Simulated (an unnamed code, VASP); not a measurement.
# Ni9Sb (Ni(110)-(1x2)-Sb surface alloy): VASP beside the unnamed code, part 2 of 3

One calculation is typed for both programs; each brings its own data sets. How far apart do they land? Of the first pair: The structure shown is the start of the unnamed-code relaxation below; VASP solves that cell, so the two are compared at the walk's first step.

VASP 6.6.1 and the unnamed code.

So far: Starting point; the unnamed code: relaxation, LDA.

## 3. VASP: single point, LDA, start cell, pair 1

Level of this step: LDA, spin-polarised from a ferromagnetic start; plane waves and PAW (Ni, Sb) (VASP).

The same cell, functional (in two slightly different forms), mesh and smearing now go to VASP, with its own data sets.

Lines of VASP's logs that name or quote its potential files are left out.

INCAR

```
SYSTEM = Ni9Sb
PREC = Accurate
ENCUT = 520
EDIFF = 1E-06
NELM = 200
ISMEAR = -1
SIGMA = 0.1
LREAL = .FALSE.
ALGO = Normal
GGA = PW92
NBANDS = 66
ISPIN = 2
MAGMOM = 0.74 0.73 0.63 0.63 0.56 0.45 0.27 0.27 0.6 -0
LASPH = .TRUE.
LMAXMIX = 4
LORBIT = 11
LWAVE = .FALSE.
LCHARG = .FALSE.
ISIF = 2
LDIPOL = .TRUE.
IDIPOL = 3
DIPOL = 0.5 0.5 0.49
LVHAR = .TRUE.
GGA_COMPAT = .FALSE.
NELMDL = -8
KPAR = 2
```

POSCAR

```
Ni9Sb
1.0
    7.0400000000      0.0000000000      0.0000000000
    0.0000000000      2.4890158698      0.0000000000
    0.0000000000      0.0000000000     22.5180317396
Ni Sb
9 1
Direct
    0.0000000000      0.0000000000      0.3774752651
    0.5000000000      0.0000000000      0.3774752651
    0.2500000000      0.5000000000      0.4327424400
    0.7500000000      0.5000000000      0.4327424400
    0.0000000000      0.0000000000      0.4880096150
    0.5000000000      0.0000000000      0.4880096150
    0.2500000000      0.5000000000      0.5432767900
    0.7500000000      0.5000000000      0.5432767900
    0.0000000000      0.0000000000      0.5985439649
    0.5000000000      0.0000000000      0.6225247465
```

KPOINTS

```
Automatic mesh
0
Gamma
4 11 1
0 0 0
```

PAW data sets: Ni and Sb (LDA family, release 64).

Run with:

```bash
$ mpirun -np 2 vasp_std
```

Numbers of over 12 decimals in the logs are rounded to 6 here.

Output:

```text
[banner, memory and clock lines left out]
running    2 mpi-ranks, on    1 nodes
 distrk:  each k-point on    1 cores,    2 groups
 distr:  one band on    1 cores,    1 groups

 POSCAR found type information on POSCAR NiSb
 POSCAR found :  2 types and      10 ions
|                                                                             |
|               ----> ADVICE to this user running VASP <----                  |
|                                                                             |
|     You enforced a specific xc type in the INCAR file but a different       |
|     [... a line on the potential file left out ...]
|     I HOPE YOU KNOW WHAT YOU ARE DOING!                                     |
|                                                                             |

 LDA part: xc-table for (Slater(with rela. corr.)+PW92), standard interpolation
 POSCAR, INCAR and KPOINTS ok, starting setup
 FFT: planning ... GRIDC
 FFT: planning ... GRID_SOFT
 FFT: planning ... GRID
 WAVECAR not read
 entering main loop
       N       E                     dE             d eps       ncg     rms          rms(c)
DAV:   1     0.670086629210E+03    0.67009E+03   -0.39432E+04  4752   0.140E+03
DAV:   2    -0.128435261938E+02   -0.68293E+03   -0.64981E+03  4800   0.323E+02
DAV:   3    -0.651354911911E+02   -0.52292E+02   -0.48828E+02  5260   0.125E+02
DAV:   4    -0.665211959421E+02   -0.13857E+01   -0.13748E+01  5296   0.215E+01
DAV:   5    -0.665572170484E+02   -0.36021E-01   -0.36016E-01  6146   0.237E+00
DAV:   6    -0.665582177372E+02   -0.10007E-02   -0.10007E-02  6570   0.413E-01
DAV:   7    -0.665582707412E+02   -0.53004E-04   -0.53004E-04  6674   0.687E-02
DAV:   8    -0.665582723365E+02   -0.15953E-05   -0.15952E-05  4788   0.103E-02    0.275E+01
DAV:   9    -0.701267705278E+02   -0.35685E+01   -0.92026E+01  5322   0.123E+02    0.385E+01
DAV:  10    -0.711507858636E+02   -0.10240E+01   -0.48488E+01  5420   0.144E+02    0.411E+01
DAV:  11    -0.793565268528E+02   -0.82057E+01   -0.46535E+01  6270   0.103E+02    0.642E+01
DAV:  12    -0.619010437794E+02    0.17455E+02   -0.44160E+01  5620   0.417E+01    0.226E+01
DAV:  13    -0.613716650993E+02    0.52938E+00   -0.15126E+01  5986   0.741E+01    0.316E+01
DAV:  14    -0.604158113542E+02    0.95585E+00   -0.33984E+01  5846   0.513E+01    0.234E+01
[...]
DAV:  46    -0.578763744664E+02   -0.20911E-04   -0.17137E-06  3494   0.152E-02    0.131E-02
DAV:  47    -0.578763830874E+02   -0.86210E-05   -0.87625E-07  3416   0.913E-03    0.100E-02
DAV:  48    -0.578763931183E+02   -0.10031E-04   -0.70954E-07  3296   0.944E-03    0.512E-03
DAV:  49    -0.578764007873E+02   -0.76690E-05   -0.50831E-07  3326   0.468E-03    0.299E-03
DAV:  50    -0.578764049273E+02   -0.41400E-05   -0.23387E-07  3260   0.394E-03    0.377E-03
DAV:  51    -0.578764076959E+02   -0.27686E-05   -0.13010E-07  3210   0.331E-03    0.321E-03
DAV:  52    -0.578764091156E+02   -0.14197E-05   -0.69666E-08  3212   0.248E-03    0.201E-03
DAV:  53    -0.578764098799E+02   -0.76430E-06   -0.38379E-08  3168   0.144E-03
   1 F= -.57876410E+02 E0= -.57576416E+02  d E =-.599987E+00  mag=     5.3389
```

OUTCAR, selected parts (step 3):

```text
ion  position               nearest neighbor table
   1  0.000  0.000  0.377-   3 2.49   4 2.49   3 2.49   4 2.49   5 2.49
   2  0.500  0.000  0.377-   3 2.49   4 2.49   3 2.49   4 2.49   6 2.49
   3  0.250  0.500  0.433-   1 2.49   2 2.49   1 2.49   2 2.49   5 2.49   6 2.49   5 2.49   6 2.49
                             7 2.49
   4  0.750  0.500  0.433-   1 2.49   2 2.49   1 2.49   2 2.49   5 2.49   6 2.49   5 2.49   6 2.49
                             8 2.49
   5  0.000  0.000  0.488-   7 2.49   8 2.49   7 2.49   8 2.49   3 2.49   4 2.49   3 2.49   4 2.49
                             1 2.49   9 2.49
   6  0.500  0.000  0.488-   7 2.49   8 2.49   7 2.49   8 2.49   3 2.49   4 2.49   3 2.49   4 2.49
                             2 2.49  10 3.03
   7  0.250  0.500  0.543-   9 2.49   9 2.49   5 2.49   5 2.49   6 2.49   6 2.49   3 2.49  10 2.80
                            10 2.80
   8  0.750  0.500  0.543-   9 2.49   9 2.49   5 2.49   5 2.49   6 2.49   6 2.49   4 2.49  10 2.80
                            10 2.80
   9  0.000  0.000  0.599-   7 2.49   8 2.49   7 2.49   8 2.49   5 2.49
  10  0.500  0.000  0.623-   7 2.80   8 2.80   7 2.80   8 2.80   6 3.03

  LATTYP: Found a simple orthorhombic cell.
 ALAT       =     2.4890158698
 B/A-ratio  =     2.8284271247
 C/A-ratio  =     9.0469618988

 Subroutine GETGRP returns: Found  4 space group operations
 (whereof  4 operations were pure point group operations)

The static configuration has the point symmetry C_2v.

 Found     18 irreducible k-points:

   k-points           NKPTS =     18   k-points in BZ     NKDIM =     18   number of bands    NBANDS=     66

   dimension x,y,z NGX =    54 NGY =   20 NGZ =  168
   dimension x,y,z NGXF=   108 NGYF=   40 NGZF=  336

   ENCUT  =  520.0 eV  38.22 Ry    6.18 a.u.  13.09  4.63 41.87*2*pi/ulx,y,z

   NELECT =      95.0000    total number of electrons

 k-points in reciprocal lattice and weights: Automatic mesh
   0.00000000  0.00000000  0.00000000       0.023
   0.25000000  0.00000000  0.00000000       0.045
   0.50000000  0.00000000  0.00000000       0.023
   0.00000000  0.09090909  0.00000000       0.045
   0.25000000  0.09090909  0.00000000       0.091
   0.50000000  0.09090909  0.00000000       0.045
   0.00000000  0.18181818  0.00000000       0.045
   0.25000000  0.18181818  0.00000000       0.091
   0.50000000  0.18181818  0.00000000       0.045
[...]
0.25000000  0.45454545  0.00000000       0.091
   0.50000000  0.45454545  0.00000000       0.045

 dipolmoment           0.000000      0.000000     -0.055248 electrons x Angstroem

 average (electrostatic) potential at core
       1 -91.0826       2 -91.0907       3 -91.3649       4 -91.3649       5 -91.4275
       6 -91.3686       7 -91.2938       8 -91.2938       9 -91.0244      10 -94.1974

 E-fermi :  -0.3499

 spin component 1
 k-point     1 :       0.0000    0.0000    0.0000
  band No.  band energies     occupation
    ...
     49      -0.8990      0.99589
     50      -0.8226      0.99123
     51      -0.8224      0.99121
     52      -0.7683      0.98499
     53      -0.7013      0.97109
     54      -0.3184      0.42203
     55       0.7377      0.00002
     56       1.4475      0.00000
     57       1.9240      0.00000
     58       2.5732      0.00000
    ...

 k-point     2 :       0.2500    0.0000    0.0000
  band No.  band energies     occupation
    ...
     49      -0.8925      0.99562
     50      -0.8382      0.99249
     51      -0.7809      0.98674
     52      -0.7683      0.98499
     53      -0.7304      0.97822
     54       0.0886      0.01231
     55       1.1026      0.00000
     56       1.4700      0.00000
     57       1.8245      0.00000
     58       2.0689      0.00000
    ...

 k-point     3 :       0.5000    0.0000    0.0000
  band No.  band energies     occupation
    ...
     48      -0.8684      0.99443
     49      -0.8595      0.99392
     50      -0.7954      0.98851
     51      -0.7859      0.98739
     52      -0.7426      0.98067
     53      -0.3490      0.49786
     54       0.1373      0.00760
     55       0.8608      0.00001
     56       1.5652      0.00000
     57       1.7541      0.00000
    ...

 k-point     4 :       0.0000    0.0909    0.0000
  band No.  band energies     occupation
    ...
     49      -0.8740      0.99473
     50      -0.8555      0.99367
     51      -0.6812      0.96487
     52      -0.6257      0.94035
     53      -0.5151      0.83915
     54       0.2933      0.00161
     55       0.9947      0.00000
     56       1.6335      0.00000
     57       2.2337      0.00000
     58       2.9580      0.00000
    ...

 k-point     5 :       0.2500    0.0909    0.0000
  band No.  band energies     occupation
    ...
     49      -0.8661      0.99431
     50      -0.8291      0.99177
     51      -0.7580      0.98340
     52      -0.6059      0.92823
     53      -0.3916      0.60268
     54       0.4129      0.00049
     55       1.3874      0.00000
     56       1.8023      0.00000
     57       2.0764      0.00000
     58       2.3846      0.00000
    ...

 k-point     6 :       0.5000    0.0909    0.0000
  band No.  band energies     occupation
    ...
     48      -0.9476      0.99747
     49      -0.8713      0.99459
     50      -0.8201      0.99101
     51      -0.8057      0.98963
     52      -0.4830      0.79100
     53      -0.0071      0.03144
     54       0.5586      0.00011
     55       1.1736      0.00000
     56       1.8153      0.00000
     57       2.0402      0.00000
    ...

  Total      -16.2932001     -3.1106220    -11.9189242      0.0000000      0.0000000      0.0000000
  in kB      -66.1585873    -12.6306897    -48.3968271      0.0000000      0.0000000      0.0000000
  external PRESSURE =     -42.3953680 kB  Pullay stress =       0.0000000 kB

  energy-cutoff  :      520.00
  volume of cell :      394.58
      direct lattice vectors                 reciprocal lattice vectors
     7.040000000  0.000000000  0.000000000     0.142045455  0.000000000  0.000000000
     0.000000000  2.489015870  0.000000000     0.000000000  0.401765217  0.000000000
     0.000000000  0.000000000 22.518031740     0.000000000  0.000000000  0.044408855

 POSITION                                       TOTAL-FORCE (eV/Angst)
 -----------------------------------------------------------------------------------
      0.00000      0.00000      8.50000         0.000000      0.000000      1.352712
      3.52000      0.00000      8.50000         0.000000      0.000000      1.337394
      1.76000      1.24451      9.74451        -0.002408     -0.000000     -0.336779
      5.28000      1.24451      9.74451         0.002408      0.000000     -0.336779
      0.00000      0.00000     10.98902         0.000000      0.000000     -0.071302
      3.52000      0.00000     10.98902         0.000000      0.000000     -0.312923
      1.76000      1.24451     12.23352        -0.000134      0.000000      0.509225
      5.28000      1.24451     12.23352         0.000134      0.000000      0.509225
      0.00000      0.00000     13.47803         0.000000      0.000000     -1.311376
      3.52000      0.00000     14.01803         0.000000      0.000000     -1.339396
 -----------------------------------------------------------------------------------
    total drift:                                0.000000     -0.000000     -0.000473

  FREE ENERGIE OF THE ION-ELECTRON SYSTEM (eV)
  ---------------------------------------------------
  free  energy   TOTEN  =       -57.8764098799 eV

  energy  without entropy=      -57.2764228375  energy(sigma->0) =      -57.57641636

 vacuum level on the upper side and lower side of the slab         4.014         4.584

 total charge
# of ion       s       p       d       tot
------------------------------------------
    1        0.464   0.289   8.330   9.083
    2        0.464   0.291   8.324   9.079
    3        0.491   0.463   8.312   9.266
    4        0.491   0.463   8.312   9.266
    5        0.492   0.487   8.325   9.304
    6        0.489   0.473   8.338   9.299
    7        0.474   0.455   8.365   9.294
    8        0.474   0.455   8.365   9.294
    9        0.465   0.296   8.349   9.111
   10        1.213   1.265   0.084   2.561
--------------------------------------------------
tot          5.517   4.936  75.103  85.556

 magnetization (x)
# of ion       s       p       d       tot
------------------------------------------
    1        0.002  -0.009   0.760   0.754
    2        0.003  -0.010   0.767   0.760
    3       -0.005  -0.018   0.640   0.617
    4       -0.005  -0.018   0.640   0.617
    5       -0.004  -0.015   0.598   0.579
    6       -0.005  -0.015   0.582   0.562
    7       -0.005  -0.014   0.411   0.393
    8       -0.005  -0.014   0.411   0.393
    9       -0.001  -0.008   0.676   0.667
   10        0.004   0.008  -0.000   0.012
--------------------------------------------------
tot         -0.020  -0.110   5.486   5.355

[... 6 further parts left out ...]
```

The magnetic state follows from one typed start and may not be the lowest.

## 4. Comparison

Known differences besides the potentials themselves: VASP starts from the moments at which the unnamed code ended; the data sets hold 177 valence electrons in the unnamed code (on its default PAW (the set named soft_2) files) and 95 in VASP; the cutoff is 420 eV in the unnamed code and 520 eV in VASP; VASP's log shows a relativistic correction to its local exchange, the unnamed code's none. Total energies have different zeros and are not compared.

Forces (eV/Å; atoms numbered as in POSCAR):

```
atom        unnamed x, y, z           VASP x, y, z
 Ni1    0.000, 0.000, 1.364    0.000, 0.000, 1.353
 Ni2    0.000, 0.000, 1.349    0.000, 0.000, 1.337
 Ni3  -0.004, 0.000, -0.351  -0.002, 0.000, -0.337
 Ni4   0.004, 0.000, -0.351   0.002, 0.000, -0.337
 Ni5   0.000, 0.000, -0.068   0.000, 0.000, -0.071
 Ni6   0.000, 0.000, -0.307   0.000, 0.000, -0.313
 Ni7    0.002, 0.000, 0.519    0.000, 0.000, 0.509
 Ni8   -0.002, 0.000, 0.519    0.000, 0.000, 0.509
 Ni9   0.000, 0.000, -1.325   0.000, 0.000, -1.311
Sb10   0.000, 0.000, -1.349   0.000, 0.000, -1.339
```

The forces differ by 6.4 meV/Å r.m.s., which is 1.2 % of the r.m.s. force of 0.516 eV/Å (both taken over all components). Moments aren't recorded for both runs of this pair, so they may hold unlike magnetic states. Where the cell holds vacuum, a pressure given here is an average over it and none of the material.

## 5. The unnamed code: relaxation, LDA

This run makes the geometry at which the two programs are then compared.

The structure compared here is the end of the unnamed-code relaxation.

This is the run of step 2 again, met here at its other cell.

[end of part 2 of 3]

[Lines on the potential files, build, host, timing and source positions are cut from VASP's logs without a mark.]

[Logs are printed without paths, hosts, clocks, repeated set-up lines and the standing remarks that a program may print on its own settings, such as how far it seeks lower states.]

[Hosts, paths, dates, database ids (printed as entryN), source tags and the programs' standing remarks are cut or masked in the printed files.]

[VASP runs that did not converge can be left out without a line of their own.]
